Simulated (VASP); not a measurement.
A convergence study with VASP on Lu (hcp): one setting is varied, all else stays as given below, so the limit is that of these other settings.

```
Lu
1.0
    1.75000    -3.03109     0.00000
    1.75000     3.03109     0.00000
    0.00000     0.00000     5.55000
Lu
2
Cartesian
  1.75000   1.01037   1.38750
  1.75000  -1.01037   4.16250
```

All values below come from PBE GGA, VASP's PBE PAW potentials (set 64) (plane waves; VASP). The tightest run used: 550 eV cut-off, 17×17×10 Monkhorst-Pack mesh, first-order Methfessel-Paxton smearing of 0.10 eV, potentials Lu_3.

```json
[
 {"setting": "1×1×1 mesh", "E (eV/atom)": "-6.6972", "pressure (GPa)": "13.33", "irreducible k-points": "1"},
 {"setting": "2×2×1 mesh", "E (eV/atom)": "-4.2087", "pressure (GPa)": "-1.17", "irreducible k-points": "2"},
 {"setting": "3×3×2 mesh", "E (eV/atom)": "-4.4299", "pressure (GPa)": "-0.98", "irreducible k-points": "3"},
 {"setting": "4×4×2 mesh", "E (eV/atom)": "-4.4582", "pressure (GPa)": "-0.41", "irreducible k-points": "6"},
 {"setting": "5×5×3 mesh", "E (eV/atom)": "-4.4225", "pressure (GPa)": "0.32", "irreducible k-points": "10"}
]
```

These are the cheaper rows. Estimate the results at 17×17×10 mesh, and how far the last row shown lies from them.

| quantity | tightest run | last row shown is off by |
|---|---|---|
| E (eV/atom) | -4.4523 | 0.0298 |
| pressure (GPa) | -0.02 | 0.34 |

The compound is Lu in the hcp structure. The cell was not relaxed at this level.
